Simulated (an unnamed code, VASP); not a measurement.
## TeWS: VASP beside the unnamed code

Aim: how closely do two programs agree when they are given the same cell, functional and k mesh? The cell is taken from a series of runs on this material, whose earlier steps may have relaxed, scaled, displaced or heated it; both programs get it as it stands.

Main program and level: unnamed code; plane waves, with VASP 6.6.1 beside it; zone-centre phonons at PBEsol.

## (1) Starting point

The cell holds 3 atoms: 1 W, 1 S and 1 Te. Its edges and angles: a = 3.316 Å, b = 3.316 Å, c = 30.400 Å, α = 90.0°, β = 90.0°, γ = 120.0°. Vacuum lies along c.

As a file:

```cif
data_structure
_symmetry_space_group_name_H-M 'P 1'
_symmetry_Int_Tables_number 1
_cell_length_a 3.3164
_cell_length_b 3.3164
_cell_length_c 30.4000
_cell_angle_alpha 90.000
_cell_angle_beta 90.000
_cell_angle_gamma 120.000
_cell_volume 289.57
loop_
_atom_site_label
_atom_site_type_symbol
_atom_site_fract_x
_atom_site_fract_y
_atom_site_fract_z
_atom_site_occupancy
W1 W 0.33333 0.66667 0.33254 1
S2 S 0.66667 0.33333 0.38114 1
Te3 Te 0.66667 0.33333 0.26987 1
```

## (2) the unnamed code: zone-centre phonons, PBEsol

The unnamed code runs on its PAW soft_1 files.

Second derivatives magnify differences that forces hide, and they need a tight electronic threshold.

Input file input.yaml:

```yaml
crystal:
  lattice:
    - [3.3164321266, 0.0, 0.0]
    - [-1.6582160633, 2.8721144715, 0.0]
    - [0.0, 0.0, 30.4]
  atoms:
    - { symbol: W, position: [0.3333333333, 0.6666666667, 0.3325443826] }
    - { symbol: S, position: [0.6666666667, 0.3333333333, 0.381140503] }
    - { symbol: Te, position: [0.6666666667, 0.3333333333, 0.2698677459] }
  periodic: [true, true, false]
kpoints:
  mp_grid: { grid: [9, 9, 1] }
hamiltonian:
  xc: pbesol
  pseudopotentials: { kind: paw, paw: { folder: soft_1 }, xc_functional: pbe }
scf:
  occupations: { method: fixed }
output:
  eigenvalues: true
phonons:
  method: dfpt
```

On the command line:

```
$ dft run input.yaml --threads 4 --pin off --max-ram 16384MiB --backend cpu --events-out ev --progress --plain --runs-dir out
```

Numbers of over 12 decimals in the logs are rounded to 6 here.

The program printed:

```text
Engine: dft, aarch64-unknown-linux-gnu
Pseudopotentials: kind: paw
Pseudopotential: W, paw, valence charge 14, recommended cutoff 420 eV (normal), soft_1/W.paw
Pseudopotential: S, paw, valence charge 6, recommended cutoff 420 eV (normal), soft_1/S.paw
Pseudopotential: Te, paw, valence charge 16, recommended cutoff 420 eV (normal), soft_1/Te.paw
Functional definition: PBEsol
  exchange = pbesol_x
  correlation = pbesol_c
Crystal: 3 atoms, lattice volume = 289.565 Å³
Basis set: ecut = 420 eV, 5777 PW (Γ), exchange–correlation on 48×48×432 points (8 copies of the dense FFT grid, shifted against one another)
Bands: 22, of which v1, the nominal top of the filled ones, is band 18 counted from 1 (17 counted from 0)
Symmetry: 6 space group operations
k-points: 25 of 81 (irreducible under 2 space group operations, time reversal used)
Non-local potential: W, projectors of the file, l = 0: 3, l = 1: 2, l = 2: 2, l = 3: 1
Non-local potential: S, projectors of the file, l = 0: 2, l = 1: 2, l = 2: 1
Non-local potential: Te, projectors of the file, l = 0: 2, l = 1: 2, l = 2: 2, l = 3: 1
PAW form: soft (Blöchl's): semilocal exchange-correlation on the pseudo side does not see the compensation charge
PAW frozen core: W, regenerated for the run's functional, and the local potential with it (the file was generated under x = pbe(κ = 0.804, μ = 0.219515), c = pbe(β = 0.066725))
PAW frozen core: S, regenerated for the run's functional, and the local potential with it (the file was generated under x = pbe(κ = 0.804, μ = 0.219515), c = pbe(β = 0.066725))
PAW frozen core: Te, regenerated for the run's functional, and the local potential with it (the file was generated under x = pbe(κ = 0.804, μ = 0.219515), c = pbe(β = 0.066725))
PAW one-centre angular grid: W, 590 points (default); XC on 64 Gauss nodes
PAW one-centre angular grid: S, 110 points (default); XC on 64 Gauss nodes
PAW one-centre angular grid: Te, 590 points (default); XC on 64 Gauss nodes
Initial density: superposition of atomic densities (neutral atoms: chi_scale 0, normalization atom)
Initial wavefunctions: pseudopotential atomic-orbital guess
Functional: x = pbesol(κ = 0.804, μ = 0.123457), c = pbesol(β = 0.046)
SCF iter   1: F=—  HF=-18045.852722 eV  |F-HF|=—  |Δ(HF+E_count)|=         —  Δρ=1.69e-2  dr2=3.59e0  ethr=3.10e-3  ⟨swp⟩=7.4  Hψ=3373  notcnv=0  defer=44
preconditioner: auto → Resta (q_TF=auto, 1.927 Å⁻¹)  ε∞=2.3  [insulator: Δε(μ)=1.357 eV  Ē_g=8.214 eV  n_scr=18 (ndim 8)  ℏωp=9.3 eV  f_vac=0.751  ε∞_Penn≈2.3  vacuum switching on, ρ_ref=4.9e-3 e/Å³]
SCF iter   2: F=—  HF=-18046.043415 eV  |F-HF|=—  |Δ(HF+E_count)|=   1.91e-1  Δρ=1.59e-2  dr2=8.67e0  ethr=3.10e-3  ⟨swp⟩=7.0  Hψ=1924  notcnv=0  defer=44  recentre
SCF iter   3: F=—  HF=-18045.453663 eV  |F-HF|=—  |Δ(HF+E_count)|=   5.90e-1  Δρ=1.02e-2  dr2=9.72e-1  ethr=3.10e-3  ⟨swp⟩=5.9  Hψ=1671  notcnv=0  defer=47
SCF iter   4: F=—  HF=-18045.303803 eV  |F-HF|=—  |Δ(HF+E_count)|=   1.50e-1  Δρ=2.67e-3  dr2=1.57e-2  ethr=2.70e-3  ⟨swp⟩=3.5  Hψ=996  notcnv=0  defer=45
SCF iter   5: F=—  HF=-18045.304987 eV  |F-HF|=—  |Δ(HF+E_count)|=   1.18e-3  Δρ=1.04e-3  dr2=6.72e-3  ethr=4.36e-5  ⟨swp⟩=4.0  Hψ=1415  notcnv=0  defer=50
SCF iter   6: F=—  HF=-18045.304146 eV  |F-HF|=—  |Δ(HF+E_count)|=   8.41e-4  Δρ=3.18e-4  dr2=4.61e-4  ethr=1.87e-5  ⟨swp⟩=4.1  Hψ=1101  notcnv=0  defer=50
SCF iter   7: F=—  HF=-18045.304193 eV  |F-HF|=—  |Δ(HF+E_count)|=   4.70e-5  Δρ=1.48e-4  dr2=8.31e-5  ethr=1.28e-6  ⟨swp⟩=3.5  Hψ=1276  notcnv=0  defer=50
SCF iter   8: F=—  HF=-18045.304204 eV  |F-HF|=—  |Δ(HF+E_count)|=   1.12e-5  Δρ=5.64e-5  dr2=9.45e-6  ethr=2.31e-7  ⟨swp⟩=3.7  Hψ=1150  notcnv=0  defer=48
SCF iter   9: F=—  HF=-18045.304209 eV  |F-HF|=—  |Δ(HF+E_count)|=   4.50e-6  Δρ=1.13e-5  dr2=5.87e-7  ethr=2.63e-8  ⟨swp⟩=2.6  Hψ=958  notcnv=0  defer=47
SCF iter  10: F=—  HF=-18045.304205 eV  |F-HF|=—  |Δ(HF+E_count)|=   3.43e-6  Δρ=3.93e-6  dr2=1.47e-7  ethr=1.63e-9  ⟨swp⟩=3.2  Hψ=1080  notcnv=0  defer=46
SCF iter  11: F=—  HF=-18045.304206 eV  |F-HF|=—  |Δ(HF+E_count)|=   2.50e-8  Δρ=9.30e-7  dr2=1.47e-8  ethr=4.07e-10  ⟨swp⟩=3.3  Hψ=950  notcnv=0  defer=46
SCF iter  12: F=—  HF=-18045.304206 eV  |F-HF|=—  |Δ(HF+E_count)|=  3.17e-10  Δρ=3.24e-7  dr2=2.42e-9  ethr=4.08e-11  ⟨swp⟩=3.5  Hψ=1053  notcnv=0  defer=46
SCF iter  13: F=-18045.304206 eV  HF=-18045.304206 eV  |F-HF|=1.46e-11  |Δ(HF+E_count)|=  1.13e-10  Δρ=9.72e-8  dr2=4.14e-11  ethr=1.00e-12  ⟨swp⟩=20.6  Hψ=6868  notcnv=0
SCF 1 converged in 13 iterations: F = -18045.304206 eV  dr2 = 4.14e-11
  greatest PAW one-centre occupation: 0.999 electrons in one spin orbital (limit 2), on the W atom at site 0 (counted from 0), in its partial waves of l = 0
DFPT response loops at Γ: preconditioner auto → none (the input reference at scf.mixing.eps_inf says where Resta's filter doesn't serve); β = 0.50; Broyden in place of MSR1
SCF converged after 13 iterations
Free energy (F): -18045.304206 eV
Harris-Foulkes:  -18045.304206 eV  (|F-HF|=1.46e-11)
Internal energy: -18045.304206 eV  (E = F + TS)
E sigma→0 (E₀):  -18045.304206 eV
Fermi energy:    -5.088206 eV
--- Per-component energies (eV) ---
  E_band       = -1020.341289
  E_kinetic    = 702.408345
  E_local      = -76448.451456  (includes V_loc(G=0)·N_el)
  E_nonlocal   = 81.379233
  E_hartree    = 37816.338085
  E_xc         = -476.040291
  E_vxc        = -416.458737  (∫ρ·V_xc dr)
  E_paw        = -13638.078736  (= ΣΔE_a)
  E_vpaw       = -571.894833  (= ΣTr[D̂ρ^β])
  E_aug_tail   = 0.000232  (compensation charges beyond the density's cutoff)
  E_ewald      = 33916.481765
  E_core_change = 0.658618  (= ΣΔE_core)
  E_smearing   = -0.000000  (= −TS)
  E_closure    = -0.000000  (closes the sum)
  Σ components = -18045.304206   (vs F -18045.304206, Δ=0.00e0)
--- Band table (eV; the first three rows and the last of 25) ---
  k-point 0: bands = [... 14 lower, -7.8847, -5.9754, -5.9754, -5.0882, -2.2821 (-2.2821°), -2.2821 (-2.2821°), -1.3611, -1.2205]
  k-point 1: bands = [... 14 lower, -7.7156, -6.3311, -6.1396, -5.1694, -2.5041, -2.1997 (-2.1997°), -2.1889, -1.3857]
  k-point 2: bands = [... 14 lower, -7.8916, -6.9831, -6.2459, -5.6727, -3.3939, -2.5158, -2.1790, -1.1740]
  k-point 24: bands = [... 14 lower, -8.5804, -7.9419, -6.8898, -5.7028, -3.6398, -2.6442, -2.0880, -0.9128]
  ° read free of the cell's end (the report's vacuum.weakly_bound_levels)
--- Phonons (Γ-DFPT): 6 representative perturbations + reference, on 25 of 81 k-points (Σ response iterations 27) ---
  k mesh reduced under 2 symmetry operations, with k and −k counted as one. Each operation leaves every solved perturbation unchanged. A smaller set is not used because it would not reduce the number of displacements times k-points to solve
  ASR residual: 7.685e-5 → 0.000e0 eV/Å²; symmetrization residual: 1.527e-5 eV/Å²
  ASR residual per site (eV/Å²): 3.74e-5 6.68e-5 7.68e-5
  Γ frequencies (cm⁻¹): 0.00 0.00 0.00 153.22 153.22 217.99 319.16 319.16 396.09
  non-analytic LO–TO correction: not included (Born effective charges unavailable; polar crystals: no LO–TO splitting at Γ)
```

Wall time 32 s (4 threads of Arm Neoverse V2, shared host); peak memory 1 GiB.

The column dr2 measures how far the density is from self-consistency, as an energy; F and HF (Harris–Foulkes) agree once it is small.

(Part 1 of 2 ends here.)

[Lines on the potential files, build, host, timing and source positions are cut from VASP's logs without a mark.]

[Logs are printed without paths, hosts, clocks, repeated set-up lines and the standing remarks that a program may print on its own settings, such as how far it seeks lower states.]

[Hosts, paths, dates, database ids (printed as entryN), source tags and the programs' standing remarks are cut or masked in the printed files.]
